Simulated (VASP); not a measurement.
# H22SO10 in VASP: a series of runs, part 2 of 2

VASP 6.6.1. The steps go on from the part before.

## (3) Single point, PBE+D3(BJ)

INCAR

```
SYSTEM = H22SO10
PREC = Accurate
ENCUT = 520
EDIFF = 1E-7
ISMEAR = -1
SIGMA = 0.05
LREAL = Auto
LASPH = .True.
NELM = 80
ALGO = Normal
ISIF = 2
LWAVE = .False.
LCHARG = .True.
GGA = PE
IVDW = 12
LELF = .True.
LVHAR = .True.
NBANDS = 66
```

KPOINTS

```
regular mesh
0
Gamma
  1 1 1
  0 0 0
```

POSCAR

```
H22SO10
1.0
    6.8682850000      0.0000000000      0.0000000000
    0.0000000000      6.8682850000      0.0000000000
    0.0000000000      0.0000000000      6.8682850000
O H S
10 22 1
Direct
    0.3268792719     -0.0235575548      0.8587878925
    0.2815986815      0.9216565707      0.3787408356
    1.0098736439      0.0814177047      0.1467032891
    0.5700112910      0.5320833367      0.0525895475
    0.7530700895      0.4030846128      0.7575544696
    0.0375348431      0.7166854608      0.8368173423
    0.4943009791      0.2832876038      0.4761887429
    0.6336807515     -0.0486001964      0.1136673857
    0.2156142327      0.3575710676      0.9105329788
    0.8058343531     -0.0983069281      0.5483901731
    0.2837098344      0.1104496974      0.8438496655
    0.4504763562     -0.0298473345      0.7847373835
    0.3386871686      0.7858875979      0.3799638483
    0.1733474950      0.9209577063      0.2793856108
    0.8879072432      0.0379279544      0.0907358970
    1.0804298307      0.1649174430      0.0465764015
    0.6451828950      0.4965868481     -0.0636840201
    0.5832169166      0.6753796617      0.0491534641
    0.8437186284      0.4590228856      0.6574567013
    0.6582866028      0.3421960504      0.6617226862
   -0.0346229080      0.8212967284      0.9000936915
    0.1657182251      0.7853780092      0.8373560503
    0.3958775735      0.1844274080      0.4543055508
    0.5393631744      0.3449478290      0.3566538080
    0.5062253532     -0.0082990150      0.0670181858
    0.6225280401     -0.0481925255      0.2592204604
    0.1054702884      0.4424394154      0.9100088304
    0.3309996600      0.4327281119      0.9341633319
    0.8897563220     -0.0698427628      0.4354362115
    0.9062961132     -0.1835538275      0.6277112845
    1.1925830102      0.4939224275      0.5004597218
    1.0255252949      0.3212155582      0.3051853556
    1.0294272879      0.5168539162      0.3835164091
```

Potentials or basis: VASP PAW PBE potentials, release 64 (O, H, S).

Launch:

```sh
cat potpaw_PBE.64/O/POTCAR potpaw_PBE.64/H/POTCAR potpaw_PBE.64/S/POTCAR > POTCAR
mpirun -np 1 vasp_gam > vasp.out
```

OUTCAR:

```text
SYSTEM = H22SO10
   PREC = Accurate
   ENCUT = 520
   EDIFF = 1E-7
   ISMEAR = -1
   LREAL = Auto
   LASPH = .True.
   NELM = 80
   ISIF = 2
   GGA = PE
   IVDW = 12
 IVDW          = 12

 ion  position               nearest neighbor table
   1  0.327  0.976  0.859-  11 0.97  12 0.99
   2  0.282  0.922  0.379-  14 1.01  13 1.01
   3  0.010  0.081  0.147-  15 0.97  16 1.02
   4  0.570  0.532  0.053-  17 0.98  18 0.99
   5  0.753  0.403  0.758-  19 1.00  20 1.02
   6  0.038  0.717  0.837-  21 0.98  22 1.00
   7  0.494  0.283  0.476-  23 0.97  24 0.97
   8  0.634  0.951  0.114-  25 0.97  26 1.00
   9  0.216  0.358  0.911-  27 0.96  28 0.96
  10  0.806  0.902  0.548-  29 0.99  30 1.06
  11  0.284  0.110  0.844-   1 0.97
  12  0.450  0.970  0.785-   1 0.99
  13  0.339  0.786  0.380-   2 1.01
  14  0.173  0.921  0.279-   2 1.01
  15  0.888  0.038  0.091-   3 0.97
  16  0.080  0.165  0.047-   3 1.02
[... 14 lines left out ...]
  31  0.193  0.494  0.500-  33 1.39
  32  0.026  0.321  0.305-  33 1.45
  33  0.029  0.517  0.384-  31 1.39  32 1.45

  LATTYP: Found a simple cubic cell.
 ALAT       =     6.8682850000

  Lattice vectors:

 A1 = (   6.8682850000,   0.0000000000,   0.0000000000)
 A2 = (   0.0000000000,   6.8682850000,   0.0000000000)
 A3 = (   0.0000000000,   0.0000000000,   6.8682850000)

Analysis of symmetry for initial positions (statically):
=====================================================================
 Subroutine PRICEL returns:
 Original cell was already a primitive cell.

 Routine SETGRP: Setting up the symmetry group for a
 simple cubic supercell.

 Subroutine GETGRP returns: Found  1 space group operations
 (whereof  1 operations were pure point group operations)
 out of a pool of 48 trial point group operations.

The static configuration has the point symmetry C_1 .

Analysis of symmetry for dynamics (positions and initial velocities):
[... 173 lines left out ...]
   LORBIT       =      0    0 simple, 1 ext, 2 COOP (PROOUT), +10 PAW based schemes
   GGA     = PE    functional components
   LHFCALC =     F    Hartree Fock is set to
   AEXX    =    0.0000 exact exchange contribution
   IVDW    =    12    specifies the selected vdW correction
   LEPSILON=     F    determine dielectric tensor
   LRPA    =     F    only Hartree local field effects (RPA)
 non-spin polarized calculation
  energy-cutoff  :      520.00
  volume of cell :      324.00
 maximum number of plane-waves:      4367
 NGX is ok and might be reduce to    50
   NGX = 25   NGY = 25   NGZ = 25

 number of electron      87.9999984 magnetization

 Free energy of the ion-electron system (eV)
  ---------------------------------------------------
  ext. energy  EPLUGINS =         0.00000000
  ---------------------------------------------------
  free energy    TOTEN  =      -156.41536273 eV

  energy without entropy =     -156.41536273  energy(sigma->0) =     -156.41536273

 E-fermi :  -1.1215     XC(G=0):  -7.1545

 val. band max:       -2.4189406945   @ k =   0.0000   0.0000   0.0000
 cond. band min:       1.4019001120   @ k =   0.0000   0.0000   0.0000
 fundamental gap:      3.8208408065
 Fermi energy:        -1.1215311776

 k-point     1 :       0.0000    0.0000    0.0000
  band No.  band energies     occupation
      1     -22.6264      2.00000
      2     -22.0417      2.00000
      3     -22.0201      2.00000
      4     -21.8665      2.00000
      5     -21.7470      2.00000
      6     -21.7026      2.00000
[... 48 lines left out ...]
     55       6.3680      0.00000
     56       6.4604      0.00000
 [bands above 56 left out]

------------------------ aborting loop because EDIFF is reached ----------------------------------------

 Edisp (eV)   -1.32566

 E8    (eV) :    -0.2892

  FORCE on cell =-STRESS in cart. coord.  units (eV):
  Direction    XX          YY          ZZ          XY          YZ          ZX
  --------------------------------------------------------------------------------------
  -------------------------------------------------------------------------------------
  Total      -0.62811    -3.05401    -2.91408    -0.73133     1.95208    -1.39493
  in kB      -3.10602   -15.10204   -14.41010    -3.61642     9.65303    -6.89793
  external pressure =      -10.87 kB  Pullay stress =        0.00 kB

 VOLUME and BASIS-vectors are now :
 -----------------------------------------------------------------------------
  energy-cutoff  :      520.00
  volume of cell :      324.00
      direct lattice vectors                 reciprocal lattice vectors
     6.868285000  0.000000000  0.000000000     0.145596754  0.000000000  0.000000000
     0.000000000  6.868285000  0.000000000     0.000000000  0.145596754  0.000000000
     0.000000000  0.000000000  6.868285000     0.000000000  0.000000000  0.145596754

 POSITION                                       TOTAL-FORCE (eV/Angst)
 -----------------------------------------------------------------------------------
      2.24510      6.70648      5.89840         1.487956     -0.535570     -0.291281
      1.93410      6.33020      2.60130         0.175407     -1.448971     -0.386632
      0.06782      0.55920      1.00760         1.289813      0.688365     -0.708908
      3.91500      3.65450      0.36120        -0.788350      0.902182      0.553373
      5.17230      2.76850      5.20310        -0.003511     -0.434629     -1.895581
      0.25780      4.92240      5.74750         0.229196      0.649840     -0.008633
[... 25 lines left out ...]
      0.17532      2.20620      2.09610         0.157254      1.471715      0.739419
      0.20212      3.54990      2.63410         0.366864     -1.403906     -0.181758
 -----------------------------------------------------------------------------------
    total drift:                               -0.002291      0.006185     -0.001843

  FREE ENERGIE OF THE ION-ELECTRON SYSTEM (eV)
  ---------------------------------------------------
  free  energy   TOTEN  =      -157.7410182502 eV

  energy  without entropy=     -157.7410182502  energy(sigma->0) =     -157.74101825
```

OSZICAR:

```text
N       E                     dE             d eps       ncg     rms          rms(c)
DAV:   1     0.709473666181E+03    0.70947E+03   -0.47360E+04   132   0.123E+03
DAV:   2    -0.963158063389E+02   -0.80579E+03   -0.77073E+03   166   0.303E+02
DAV:   3    -0.170118725263E+03   -0.73803E+02   -0.73305E+02   160   0.973E+01
DAV:   4    -0.171314695119E+03   -0.11960E+01   -0.11933E+01   160   0.138E+01
DAV:   5    -0.171331510129E+03   -0.16815E-01   -0.16810E-01   168   0.159E+00    0.252E+01
DAV:   6    -0.156764295763E+03    0.14567E+02   -0.47130E+01   160   0.267E+01    0.102E+01
DAV:   7    -0.156560420991E+03    0.20387E+00   -0.20993E+00   160   0.520E+00    0.673E+00
DAV:   8    -0.156415076392E+03    0.14534E+00   -0.48114E-01   160   0.336E+00    0.904E-01
DAV:   9    -0.156409168645E+03    0.59077E-02   -0.67901E-02   176   0.111E+00    0.391E-01
DAV:  10    -0.156414312669E+03   -0.51440E-02   -0.10281E-02   144   0.406E-01    0.168E-01
DAV:  11    -0.156415125121E+03   -0.81245E-03   -0.63735E-04   152   0.155E-01    0.731E-02
DAV:  12    -0.156415329533E+03   -0.20441E-03   -0.33208E-04   136   0.931E-02    0.342E-02
DAV:  13    -0.156415364673E+03   -0.35140E-04   -0.79705E-05   152   0.487E-02    0.157E-02
DAV:  14    -0.156415362950E+03    0.17229E-05   -0.14330E-05   168   0.225E-02    0.648E-03
DAV:  15    -0.156415362862E+03    0.88066E-07   -0.89313E-06   152   0.150E-02    0.494E-03
DAV:  16    -0.156415362694E+03    0.16817E-06   -0.90161E-07   152   0.589E-03    0.287E-03
DAV:  17    -0.156415362731E+03   -0.36963E-07   -0.89016E-07   152   0.474E-03
   1 F= -.15774102E+03 E0= -.15774102E+03  d E =-.145011E-10
```

Wall time 47 s (1 thread of Intel Xeon Platinum 8488C (Sapphire Rapids), shared host); peak memory 0.36 GiB.

Results:

```yaml
Free_energy: -157.7410 eV
Pressure: -1.1 GPa
Largest_force: 2.336 eV/Å
Band_gap_on_the_k_mesh: 3.82 eV, direct
Dispersion_energy_per_atom: -0.040 eV
```

Forces in eV/Å, atoms in the order of the input:
```
O    1.488 -0.536 -0.291
O    0.175 -1.449 -0.387
O    1.290  0.688 -0.709
O   -0.788  0.902  0.553
O   -0.004 -0.435 -1.896
O    0.229  0.650 -0.009
O    0.407  0.549  0.618
O    0.608 -0.311  1.394
O   -0.246 -2.057 -0.348
O    1.922 -1.187  0.596
H   -0.359  0.826 -0.114
H   -0.673 -0.068  0.053
H   -0.802  1.549 -0.110
H    0.832  0.184  0.539
H   -0.953  0.179 -0.138
H   -0.562 -0.558  0.939
H    0.618 -0.586 -0.616
H   -0.111 -0.299  0.499
H   -0.143 -0.055  0.751
H    0.289  0.129  0.834
H   -0.438 -0.382  0.299
H   -0.004 -0.193 -0.252
H   -0.063 -0.373 -0.580
H   -0.347 -0.231 -0.327
H   -0.483  0.127 -0.203
H    0.014 -0.021 -1.066
H   -0.731  1.031 -0.187
H    1.055  0.786  0.711
H   -0.399  0.217  0.377
H   -1.677  1.106 -0.916
H   -0.668 -0.251 -0.573
H    0.157  1.472  0.739
S    0.367 -1.404 -0.182
```

Expect the measured gap to be larger: semilocal functionals such as PBE lack the derivative discontinuity.

## (4) Single point, PBE+D3(BJ)

INCAR

```
PREC = Accurate
ENCUT = 520
EDIFF = 1E-6
ISMEAR = -1
SIGMA = 0.05
LREAL = Auto
LASPH = T
NELM = 100
ALGO = Normal
ISIF = 2
LWAVE = F
LCHARG = F
GGA = PE
IVDW = 12
NBANDS = 66
```

KPOINTS

```
Automatic mesh
0
Gamma
  1 1 1
```

POSCAR

```
H22SO10
1.0
    6.8682850000      0.0000000000      0.0000000000
    0.0000000000      6.8682850000      0.0000000000
    0.0000000000      0.0000000000      6.8682850000
O H S
10 22 1
Direct
    0.3506115428     -0.0493136205      0.8455677072
    0.3126544691      0.9274658812      0.4065352559
    1.0048359962      0.0643537652      0.1703918809
    0.5683514880      0.5343109670      0.0504347155
    0.7861933510      0.3505096250      0.7600587337
    0.0199321956      0.6624361103      0.8211802510
    0.5430467722      0.2745663583      0.4443321732
    0.6112297320     -0.0777923455      0.1437185557
    0.2709846781      0.3040497009      0.9032094620
    0.7209368860     -0.0503910365      0.6015329882
    0.3252631479      0.0938953465      0.8459608185
    0.4079038654     -0.0605391302      0.7209368860
    0.3375369543      0.7930800775      0.3710096480
    0.1843691693      0.9495092297      0.3353384433
    0.8561380315      0.0456591420      0.1868006351
    1.0185220910      0.1147448016      0.0289446347
    0.6441637177      0.5021923231     -0.0650963086
    0.5614793213      0.6660469098      0.0980739733
    0.8882421158      0.4401681060      0.7075419846
    0.7043097367      0.3116644111      0.6460710352
   -0.0062461007      0.6614751717      0.9575316109
    0.1414326866      0.7558073085      0.8171763402
    0.5757623628      0.1307022059      0.4614543514
    0.5236678443      0.2945567926      0.3036420300
    0.5131266393     -0.0713278497      0.0365884642
    0.5174071839     -0.0382337075      0.2376430215
    0.2010108783      0.4181101978      0.8650631126
    0.3822351577      0.3865157022      0.9394048150
    0.8030680148      0.0504201558      0.6614023734
    0.7816944113     -0.1750509771      0.6561026515
    1.2127044815      0.4094908700      0.4379841547
    0.9751196987      0.3424144455      0.2935084959
    1.0436812101      0.4971109964      0.3862827474
```

Launch:

```sh
cat potpaw_PBE.64/O/POTCAR potpaw_PBE.64/H/POTCAR potpaw_PBE.64/S/POTCAR > POTCAR
mpirun -np 1 vasp_gam > vasp.out
```

Wall time 40 s (1 thread of Intel Xeon Platinum 8488C (Sapphire Rapids), shared host); peak memory 0.37 GiB.

It converged, with:

| Quantity | Value |
| --- | --- |
| Free energy | -157.5043 eV |
| Pressure | -0.2 GPa |
| Largest force | 2.962 eV/Å |
| Band gap on the k mesh | 3.87 eV, direct |
| Dispersion energy per atom | -0.040 eV |

Forces in eV/Å, atoms in the order of the input:
```
O   -0.649 -0.244  1.115
O   -1.252 -0.176 -0.713
O   -1.817  0.578 -1.829
O   -1.059 -1.888  0.429
O    0.009 -0.069 -0.310
O    2.365  1.605 -0.778
O    0.283 -1.354 -0.106
O    0.233 -0.333 -1.136
O    0.552  0.438  0.255
O    1.116 -1.451  0.877
H   -0.492  0.104  0.354
H    0.912 -0.598 -1.591
H    0.047 -0.401  0.211
H    0.902  0.369  0.424
H    1.730 -0.170 -0.472
H   -0.056 -0.697  2.298
H    0.728  0.400 -0.293
H    0.736  0.923 -0.331
H   -0.600 -0.529  0.079
H    0.308  0.827  0.244
H   -0.459 -0.014  1.209
H   -1.623 -0.946 -0.093
H   -0.586  1.427 -0.273
H    0.314  0.132  0.418
H    0.542  0.142 -1.162
H   -0.786  0.370  2.027
H   -1.910  0.533 -0.899
H    1.124 -0.417  0.943
H   -0.139 -0.072  0.017
H   -0.677  1.430 -0.763
H   -0.109 -0.115 -0.074
H   -0.001 -0.694 -0.395
S    0.314  0.893  0.316
```

Stress tensor (GPa, compression positive):
```
-1.66 -0.52 -1.55
-0.52 -0.01  1.74
-1.55  1.74  0.94
```

Levels at points of the mesh, in eV from the valence-band top:
```csv
k point,band 41,band 42,band 43,band 44,band 45,band 46,band 47,band 48
"(0.00, 0.00, 0.00)",-1.16,-1.02,-0.92,0.00,3.87,6.06,6.56,6.83
```

## (5) Single point, PBE+D3(BJ)

INCAR

```
SYSTEM = H22SO10
  ALGO = Normal
  EDIFF = 1E-7
  ENCUT = 520
  GGA = PE
  ISIF = 2
  ISMEAR = -1
  IVDW = 12
  LASPH = .True.
  LCHARG = .True.
  LELF = .True.
  LREAL = Auto
  LVHAR = .True.
  LWAVE = .False.
  NBANDS = 66
  NELM = 100
  PREC = Accurate
  SIGMA = 0.05
```

KPOINTS

```
k-points
0
Gamma
  1 1 1
  0 0 0
```

POSCAR

```
H22SO10
1.0
    6.8682850000      0.0000000000      0.0000000000
    0.0000000000      6.8682850000      0.0000000000
    0.0000000000      0.0000000000      6.8682850000
O H S
10 22 1
Direct
    0.3476996077     -0.0553267664      0.8238592312
    0.2727609585      0.9025979557      0.4263364144
    0.9943821493      0.0234847564      0.1864657626
    0.5744956710      0.4894380475      0.0493864189
    0.7482508370      0.3373476785      0.7439994118
    0.0538125602      0.6884105712      0.8124298861
    0.5239590378      0.3663505518      0.4232643229
    0.6296914004     -0.1144681678      0.1147593613
    0.2174487518      0.3150131365      0.9408462229
    0.6855277555     -0.0219851098      0.6064541585
    0.2766338322      0.0655767779      0.8501394453
    0.4177462059     -0.0341278791      0.7032905594
    0.3194247181      0.7808208308      0.3590561545
    0.1890428251      0.9346001222      0.3169641330
    0.8732165308     -0.0520653991      0.1612920838
    1.0135135627      0.1462664988      0.0957589850
    0.6508320490      0.4333250586     -0.0552102890
    0.5986210531      0.6373934687      0.0480614884
    0.8730126953      0.3793669016      0.6926911158
    0.6628874603      0.3663214325      0.6305795406
   -0.0291630298      0.7519053155      0.9139108234
    0.1530513076      0.7811120243      0.7657224475
    0.5985482548      0.2388805939      0.4363389114
    0.5423915868      0.4003910729      0.2846125343
    0.5606203004     -0.0624901267      0.0028100173
    0.5439349124     -0.0776321891      0.2159345455
    0.1379966032      0.4304422429      0.9086839000
    0.3347851756      0.3874038424      0.9951974911
    0.7491535369      0.0746328960      0.6909585144
    0.7780836118     -0.1200590832      0.6070074262
    1.1983340819      0.4565040618      0.4885353476
    1.0352802774      0.3015599964      0.3200362245
    1.0456904453      0.4876617671      0.3684908241
```

Launch:

```sh
cat potpaw_PBE.64/O/POTCAR potpaw_PBE.64/H/POTCAR potpaw_PBE.64/S/POTCAR > POTCAR
mpirun -np 1 vasp_gam > vasp.out
```

Wall time 54 s (1 thread of Intel Xeon Platinum 8488C (Sapphire Rapids), shared host); peak memory 0.36 GiB.

The run converged. Its results:

```yaml
Free_energy: -157.6761 eV
Pressure: 0.6 GPa
Largest_force: 3.032 eV/Å
Band_gap_on_the_k_mesh: 3.67 eV, direct
Dispersion_energy_per_atom: -0.040 eV
```

Forces on the atoms (eV/Å):
```
O    0.002 -0.046  0.738
O    1.376 -1.956 -1.162
O    0.533  1.799 -1.509
O   -0.568  1.907  0.915
O    0.032 -0.277  0.025
O   -1.539 -0.294  0.630
O    0.929 -1.954  0.500
O    1.095 -0.670 -0.780
O    0.474  0.777  0.420
O   -1.216  1.805  0.166
H    0.041  0.424  0.028
H    0.305  0.019 -0.543
H    0.001  0.553  1.350
H   -1.299  1.211 -0.296
H    0.037  0.971 -0.187
H   -0.414 -2.496  1.228
H    0.579 -0.330 -0.866
H   -0.327 -1.562  0.259
H    0.545  0.393 -0.043
H   -0.214  0.398  0.168
H    1.188 -0.306 -0.914
H    0.160  0.306  0.578
H   -1.154  1.027 -0.448
H    0.220  0.312 -0.179
H   -0.563  0.135 -1.099
H   -0.887  0.339  1.763
H   -0.083 -0.026 -0.290
H   -0.456 -0.766 -0.294
H   -0.392  0.556 -0.093
H    1.763 -2.436 -0.388
H   -0.025 -0.024 -0.128
H   -0.001 -0.639 -0.073
S   -0.143  0.852  0.523
```

Stress tensor (GPa, compression positive):
```
 1.21 -0.80  0.18
-0.80 -0.89  1.04
 0.18  1.04  1.44
```

Levels at points of the mesh, in eV from the valence-band top:
```tsv
k point	band 41	band 42	band 43	band 44	band 45	band 46	band 47	band 48
(0.00, 0.00, 0.00)	-1.25	-1.15	-1.04	0.00	3.67	5.72	6.38	6.80
```

PBE gaps usually lie below the measured ones, often by a third to a half.
